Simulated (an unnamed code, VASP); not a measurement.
# Si (twisted silicene bilayer, 87.80 deg): VASP beside the unnamed code, part 2 of 3

Aim: how closely do two programs agree when they are given the same cell, functional and k mesh? The cell is taken from a series of runs on this material, whose earlier steps may have relaxed, scaled, displaced or heated it; both programs get it as it stands.

VASP 6.6.1 and the unnamed code.

So far: The starting structure; VASP: single point, PBE with D4, pair 1; the unnamed code: single point, PBE with D4, pair 1; Side by side.

## 5. VASP: single point, PBE with D4, pair 2

Level of this step: PBE with D4; plane waves and PAW (Si) (VASP).

A single point takes one fixed geometry, so differences don't come from the geometry; what else differs is listed under the comparison.

Input file INCAR:

```
SYSTEM = Si
PREC = Accurate
ENCUT = 400
EDIFF = 1E-06
NELM = 120
ISMEAR = -1
SIGMA = 0.025
LREAL = Auto
ALGO = Normal
GGA = PE
IVDW = 13
NBANDS = 144
LORBIT = 11
LWAVE = .FALSE.
LCHARG = .FALSE.
ISIF = 2
LASPH = .TRUE.
GGA_COMPAT = .FALSE.
KPAR = 4
```

Input file POSCAR:

```
Si
1.0
   13.9174000000      0.0000000000      0.0000000000
   -6.9587000000     12.0528200000      0.0000000000
    0.0000000000      0.0000000000     16.1700000000
Si
52
Direct
    0.1336700000      0.1948700000      0.4284200000
    0.1842900000      0.0571600000      0.4100000000
    0.2177300000      0.4910400000      0.4282000000
    0.2525700000      0.3608100000      0.3643400000
    0.2732100000      0.7822900000      0.4281800000
    0.3333800000      0.6667500000      0.3728400000
    0.3724300000      0.1135200000      0.4201000000
    0.4093100000      0.9702700000      0.4076000000
    0.4246700000      0.3995900000      0.4189700000
    0.4930800000      0.2869600000      0.3697700000
    0.5091000000      0.7268400000      0.4281500000
    0.5608000000      0.5906100000      0.4076200000
    0.6002700000      0.0248900000      0.4190600000
    0.6393600000      0.8918700000      0.3642300000
    0.6665400000      0.3333400000      0.4260100000
    0.7129200000      0.2060600000      0.3702200000
    0.7409400000      0.6276100000      0.4197800000
    0.7937900000      0.5068100000      0.3699200000
    0.8051100000      0.9387900000      0.4287100000
    0.8729000000      0.8157700000      0.4103000000
    0.8866700000      0.2589300000      0.4198800000
    0.9429200000      0.1270400000      0.4100600000
    0.9748400000      0.5753400000      0.4189800000
    0.0297000000      0.4391300000      0.4077700000
    0.0612900000      0.8664100000      0.4284800000
    0.1081400000      0.7473800000      0.3643200000
    0.2525800000      0.8917700000      0.6169700000
    0.2177700000      0.7266100000      0.5532800000
    0.3332500000      0.6665000000      0.6089000000
    0.2732500000      0.4909500000      0.5533100000
    0.5608700000      0.9701000000      0.5738400000
    0.5088300000      0.7820900000      0.5532800000
    0.1841500000      0.1269800000      0.5711600000
    0.1336100000      0.9386600000      0.5527900000
    0.4093700000      0.4390500000      0.5736600000
    0.3722700000      0.2588700000      0.5614800000
    0.6391300000      0.7472000000      0.6169800000
    0.6004500000      0.5751700000      0.5623100000
    0.8728800000      0.0570400000      0.5713100000
    0.8051400000      0.8662800000      0.5530400000
    0.4931400000      0.2060800000      0.6112200000
    0.4247300000      0.0249500000      0.5623900000
    0.7130400000      0.5067700000      0.6115500000
    0.6666800000      0.3333500000      0.5552500000
    0.9428400000      0.8156100000      0.5712800000
    0.8865800000      0.6274800000      0.5613700000
    0.7938000000      0.2869300000      0.6112900000
    0.7409700000      0.1132800000      0.5614500000
    0.0297800000      0.5905300000      0.5737900000
    0.9749700000      0.3995600000      0.5624000000
    0.1081500000      0.3605700000      0.6170800000
    0.0611900000      0.1947800000      0.5527200000
```

Input file KPOINTS:

```
Automatic mesh
0
Gamma
3 3 1
0 0 0
```

PAW data sets: Si (PBE family, release 64).

Started as:

```
$ mpirun -np 8 vasp_std
```

Numbers of over 12 decimals in the logs are rounded to 6 here.

What it wrote:

```text
[banner, memory and clock lines left out]
running    8 mpi-ranks, on    1 nodes
[...]
[... a notice as in an earlier step ...]

 LDA part: xc-table for (Slater+PW92), standard interpolation
 POSCAR, INCAR and KPOINTS ok, starting setup
[...]
entering main loop
       N       E                     dE             d eps       ncg     rms          rms(c)
DAV:   1     0.912214120402E+03    0.91221E+03   -0.58198E+04  1464   0.859E+02
DAV:   2    -0.158769723801E+03   -0.10710E+04   -0.10268E+04  1928   0.177E+02
DAV:   3    -0.256191351254E+03   -0.97422E+02   -0.95488E+02  1672   0.519E+01
DAV:   4    -0.260137859794E+03   -0.39465E+01   -0.39128E+01  2120   0.120E+01
[...]
DAV:  24    -0.253614248354E+03   -0.15548E-05   -0.72362E-08   968   0.355E-04    0.172E-04
DAV:  25    -0.253614249587E+03   -0.12329E-05   -0.56730E-08  1024   0.298E-04    0.102E-04
DAV:  26    -0.253614250138E+03   -0.55034E-06   -0.32968E-08  1008   0.216E-04
   1 F= -.26780456E+03 E0= -.26778891E+03  d E =-.312879E-01
```

From OUTCAR (step 5):

```text
  Edisp (eV):  -14.19031

  Total     -14.24840   -14.17988    45.37885     0.02466    -0.00360    -0.02808
  in kB      -8.41627    -8.37580    26.80447     0.01456    -0.00213    -0.01659
  external pressure =        3.34 kB  Pullay stress =        0.00 kB

 POSITION                                       TOTAL-FORCE (eV/Angst)
 -----------------------------------------------------------------------------------
      0.50430      2.34873      6.92755         0.812234      0.026726     -1.499640
      2.16708      0.68894      6.62970        -0.221968      0.013277      0.131679
     -0.38676      5.91842      6.92399        -0.891830     -0.207117     -2.314915
      1.00435      4.34878      5.89138         0.101771      0.047712     -0.448043
     -1.64135      9.42880      6.92367         0.263284      0.879273     -2.315340
      0.00007      8.03622      6.02882         0.000919     -0.001744     -0.371488
      4.39331      1.36824      6.79302         0.228538     -0.126668     -0.567998
     -1.05529     11.69449      6.59089         0.119560      0.146639      0.110579
      3.12968      4.81619      6.77474        -0.137668      0.316068     -0.001717
      4.86552      3.45868      5.97918        -0.105426      0.107156     -0.528049
      2.02749      8.76047      6.92319         0.628635     -0.663499     -2.322938
      3.69500      7.11852      6.59122         0.067534     -0.177345      0.111303
      8.18100      0.29999      6.77620        -0.204038     -0.279621     -0.003523
      2.69197     10.74955      5.88960        -0.087489      0.065351     -0.445433
[...]
-----------------------------------------------------------------------------------
    total drift:                               -0.001754     -0.000985      0.003194

  FREE ENERGIE OF THE ION-ELECTRON SYSTEM (eV)
  ---------------------------------------------------
  free  energy   TOTEN  =      -267.8045558271 eV

  energy  without entropy=     -267.7732679604  energy(sigma->0) =     -267.78891189

[... 2 parts as in an earlier step ...]
```

## 6. The unnamed code: single point, PBE with D4, pair 2

The same cell, functional, mesh and smearing now go to the unnamed code, which takes its cutoff from its data sets.

The cell is taken from a series of runs on this material, whose earlier steps may have relaxed, scaled, displaced or heated it; both programs get it as it stands.

Input file input.yaml:

```yaml
crystal:
  lattice:
    - [13.9174, 0.0, 0.0]
    - [-6.9587, 12.05282, 0.0]
    - [0.0, 0.0, 16.17]
  atoms:
    - { symbol: Si, position: [0.13367, 0.19487, 0.42842] }
    - { symbol: Si, position: [0.18429, 0.05716, 0.41] }
    - { symbol: Si, position: [0.21773, 0.49104, 0.4282] }
    - { symbol: Si, position: [0.25257, 0.36081, 0.36434] }
    - { symbol: Si, position: [0.27321, 0.78229, 0.42818] }
    - { symbol: Si, position: [0.33338, 0.66675, 0.37284] }
    - { symbol: Si, position: [0.37243, 0.11352, 0.4201] }
    - { symbol: Si, position: [0.40931, 0.97027, 0.4076] }
    - { symbol: Si, position: [0.42467, 0.39959, 0.41897] }
    - { symbol: Si, position: [0.49308, 0.28696, 0.36977] }
    - { symbol: Si, position: [0.5091, 0.72684, 0.42815] }
    - { symbol: Si, position: [0.5608, 0.59061, 0.40762] }
    - { symbol: Si, position: [0.60027, 0.02489, 0.41906] }
    - { symbol: Si, position: [0.63936, 0.89187, 0.36423] }
    - { symbol: Si, position: [0.66654, 0.33334, 0.42601] }
    - { symbol: Si, position: [0.71292, 0.20606, 0.37022] }
    - { symbol: Si, position: [0.74094, 0.62761, 0.41978] }
    - { symbol: Si, position: [0.79379, 0.50681, 0.36992] }
    - { symbol: Si, position: [0.80511, 0.93879, 0.42871] }
    - { symbol: Si, position: [0.8729, 0.81577, 0.4103] }
    - { symbol: Si, position: [0.88667, 0.25893, 0.41988] }
    - { symbol: Si, position: [0.94292, 0.12704, 0.41006] }
    - { symbol: Si, position: [0.97484, 0.57534, 0.41898] }
    - { symbol: Si, position: [0.0297, 0.43913, 0.40777] }
    - { symbol: Si, position: [0.06129, 0.86641, 0.42848] }
    - { symbol: Si, position: [0.10814, 0.74738, 0.36432] }
    - { symbol: Si, position: [0.25258, 0.89177, 0.61697] }
    - { symbol: Si, position: [0.21777, 0.72661, 0.55328] }
    - { symbol: Si, position: [0.33325, 0.6665, 0.6089] }
    - { symbol: Si, position: [0.27325, 0.49095, 0.55331] }
    - { symbol: Si, position: [0.56087, 0.9701, 0.57384] }
    - { symbol: Si, position: [0.50883, 0.78209, 0.55328] }
    - { symbol: Si, position: [0.18415, 0.12698, 0.57116] }
    - { symbol: Si, position: [0.13361, 0.93866, 0.55279] }
    - { symbol: Si, position: [0.40937, 0.43905, 0.57366] }
    - { symbol: Si, position: [0.37227, 0.25887, 0.56148] }
    - { symbol: Si, position: [0.63913, 0.7472, 0.61698] }
    - { symbol: Si, position: [0.60045, 0.57517, 0.56231] }
    - { symbol: Si, position: [0.87288, 0.05704, 0.57131] }
    - { symbol: Si, position: [0.80514, 0.86628, 0.55304] }
    - { symbol: Si, position: [0.49314, 0.20608, 0.61122] }
    - { symbol: Si, position: [0.42473, 0.02495, 0.56239] }
    - { symbol: Si, position: [0.71304, 0.50677, 0.61155] }
    - { symbol: Si, position: [0.66668, 0.33335, 0.55525] }
    - { symbol: Si, position: [0.94284, 0.81561, 0.57128] }
    - { symbol: Si, position: [0.88658, 0.62748, 0.56137] }
    - { symbol: Si, position: [0.7938, 0.28693, 0.61129] }
    - { symbol: Si, position: [0.74097, 0.11328, 0.56145] }
    - { symbol: Si, position: [0.02978, 0.59053, 0.57379] }
    - { symbol: Si, position: [0.97497, 0.39956, 0.5624] }
    - { symbol: Si, position: [0.10815, 0.36057, 0.61708] }
    - { symbol: Si, position: [0.06119, 0.19478, 0.55272] }
kpoints:
  mp_grid: { grid: [3, 3, 1] }
hamiltonian:
  xc: pbe
  dispersion: d4
scf:
  occupations: { method: fermi_dirac, width: 0.025 }
output:
  forces: true
  eigenvalues: true
```

Started as:

```
$ dft run input.yaml --threads 4 --pin off --max-ram 15872MiB --backend cpu --events-out ev --progress --plain --runs-dir out
```

What it wrote:

```text
[...]
Crystal: 52 atoms, lattice volume = 2712.419 Å³
Basis set: ecut = 420 eV, 53041 PW (Γ), exchange–correlation on 192×192×240 points (8 copies of the dense FFT grid, shifted against one another)
Bands: 156, of which v1, the nominal top of the filled ones, is band 104 counted from 1 (103 counted from 0)
Symmetry: 1 space group operations
[...]
k-points: 5 of 9 (time reversal used)
[...]
atom  52  Si    -0.81631874     0.03400349     1.51507729
  max |Σ_I F_I| component: 1.22e-5 eV/Å
--- Band table (eV; the first three rows and the last of 5) ---
  k-point 0: bands = [... 100 lower, -0.9149, -0.5221, -0.5210, -0.4277, -0.1123, -0.1116, -0.1047, -0.0660, ... 48 higher]
  k-point 1: bands = [... 100 lower, -0.8745, -0.5817, -0.5460, -0.4685, -0.3650, -0.2241, -0.0157, 0.0238, ... 48 higher]
  k-point 2: bands = [... 100 lower, -0.8747, -0.5824, -0.5454, -0.4684, -0.3651, -0.2239, -0.0152, 0.0238, ... 48 higher]
  k-point 4: bands = [... 100 lower, -0.8744, -0.5824, -0.5444, -0.4693, -0.3661, -0.2230, -0.0154, 0.0244, ... 48 higher]
```

The job ended after 1.9 min (4 threads of Arm Neoverse V1, shared host; peak memory 7.2 GiB).

## 7. Side by side

Compared:

```csv
quantity,unnamed code,VASP,difference
gap on the k mesh (eV),0.062,0.062,0.000
```

Forces on 10 of the 52 atoms, those with the largest forces and the largest differences (eV/Å; atoms numbered as in POSCAR):

```csv
atom,"unnamed code x, y, z","VASP x, y, z"
Si1,"0.817, 0.031, -1.511","0.812, 0.027, -1.500"
Si3,"-0.891, -0.208, -2.319","-0.892, -0.207, -2.315"
Si5,"0.262, 0.879, -2.319","0.263, 0.879, -2.315"
Si11,"0.629, -0.663, -2.327","0.629, -0.663, -2.323"
Si15,"-0.004, 0.000, -3.582","-0.005, 0.000, -3.573"
Si25,"-0.381, -0.727, -1.522","-0.382, -0.720, -1.512"
Si28,"-0.622, -0.669, 2.319","-0.622, -0.670, 2.315"
Si32,"-0.268, 0.872, 2.327","-0.268, 0.872, 2.323"
Si44,"0.001, 0.002, 3.582","0.002, 0.002, 3.576"
Si52,"-0.816, 0.034, 1.515","-0.811, 0.029, 1.504"
```

The forces differ by 4.4 meV/Å r.m.s., which is 0.6 % of the r.m.s. force of 0.748 eV/Å (both taken over all components). A gap on the mesh is an upper bound, since the band edges may lie between its points. Where the cell holds vacuum, a pressure given here is an average over it and none of the material.

## 8. VASP: single point, PBE with D4, pair 3

A single point takes one fixed geometry, so differences don't come from the geometry; what else differs is listed under the comparison.

INCAR is that of step 5.

Input file POSCAR:

```
Si
1.0
   13.9174000000      0.0000000000      0.0000000000
   -6.9587000000     12.0528200000      0.0000000000
    0.0000000000      0.0000000000     16.1700000000
Si
52
Direct
    0.1336700000      0.1948700000      0.4284200000
    0.1842900000      0.0571600000      0.4100000000
    0.2177300000      0.4910400000      0.4282000000
    0.2525700000      0.3608100000      0.3643400000
    0.2732100000      0.7822900000      0.4281800000
    0.3333800000      0.6667500000      0.3728400000
    0.3724300000      0.1135200000      0.4201000000
    0.4093100000      0.9702700000      0.4076000000
    0.4246700000      0.3995900000      0.4189700000
    0.4930800000      0.2869600000      0.3697700000
    0.5091000000      0.7268400000      0.4281500000
    0.5608000000      0.5906100000      0.4076200000
    0.6002700000      0.0248900000      0.4190600000
    0.6393600000      0.8918700000      0.3642300000
    0.6665400000      0.3333400000      0.4260100000
    0.7129200000      0.2060600000      0.3702200000
    0.7409400000      0.6276100000      0.4197800000
    0.7937900000      0.5068100000      0.3699200000
    0.8051100000      0.9387900000      0.4287100000
    0.8729000000      0.8157700000      0.4103000000
    0.8866700000      0.2589300000      0.4198800000
    0.9429200000      0.1270400000      0.4100600000
    0.9748400000      0.5753400000      0.4189800000
    0.0297000000      0.4391300000      0.4077700000
    0.0612900000      0.8664100000      0.4284800000
    0.1081400000      0.7473800000      0.3643200000
    0.2525800000      0.8917700000      0.6849900000
    0.2177700000      0.7266100000      0.6213000000
    0.3332500000      0.6665000000      0.6769200000
    0.2732500000      0.4909500000      0.6213300000
    0.5608700000      0.9701000000      0.6418600000
    0.5088300000      0.7820900000      0.6213000000
    0.1841500000      0.1269800000      0.6391800000
    0.1336100000      0.9386600000      0.6208100000
    0.4093700000      0.4390500000      0.6416800000
    0.3722700000      0.2588700000      0.6295000000
    0.6391300000      0.7472000000      0.6850000000
    0.6004500000      0.5751700000      0.6303300000
    0.8728800000      0.0570400000      0.6393300000
    0.8051400000      0.8662800000      0.6210600000
    0.4931400000      0.2060800000      0.6792400000
    0.4247300000      0.0249500000      0.6304100000
    0.7130400000      0.5067700000      0.6795700000
    0.6666800000      0.3333500000      0.6232700000
    0.9428400000      0.8156100000      0.6393000000
    0.8865800000      0.6274800000      0.6293900000
    0.7938000000      0.2869300000      0.6793100000
    0.7409700000      0.1132800000      0.6294700000
    0.0297800000      0.5905300000      0.6418100000
    0.9749700000      0.3995600000      0.6304200000
    0.1081500000      0.3605700000      0.6851000000
    0.0611900000      0.1947800000      0.6207400000
```

KPOINTS is that of step 5.

Started as:

```
$ mpirun -np 8 vasp_std
```

What it wrote:

```text
[... set-up lines as in an earlier step ...]
 entering main loop
       N       E                     dE             d eps       ncg     rms          rms(c)
DAV:   1     0.817803544340E+03    0.81780E+03   -0.57450E+04  1440   0.859E+02
DAV:   2    -0.160640645233E+03   -0.97844E+03   -0.93260E+03  1888   0.168E+02
DAV:   3    -0.251334924339E+03   -0.90694E+02   -0.88932E+02  1672   0.496E+01
DAV:   4    -0.255124310837E+03   -0.37894E+01   -0.37593E+01  2160   0.116E+01
[...]
DAV:  22    -0.248253497408E+03   -0.22312E-05   -0.11269E-07  1056   0.439E-04    0.204E-04
DAV:  23    -0.248253498803E+03   -0.13946E-05   -0.77284E-08  1112   0.316E-04    0.173E-04
DAV:  24    -0.248253499352E+03   -0.54951E-06   -0.41850E-08  1088   0.230E-04
   1 F= -.26338883E+03 E0= -.26337045E+03  d E =-.367521E-01
```

(Continued in part 3 of 3.)

[Lines on the potential files, build, host, timing and source positions are cut from VASP's logs without a mark.]

[Logs are printed without paths, hosts, clocks, repeated set-up lines and the standing remarks that a program may print on its own settings, such as how far it seeks lower states.]

[Hosts, paths, dates, database ids (printed as entryN), source tags and the programs' standing remarks are cut or masked in the printed files.]

[VASP runs that did not converge can be left out without a line of their own.]
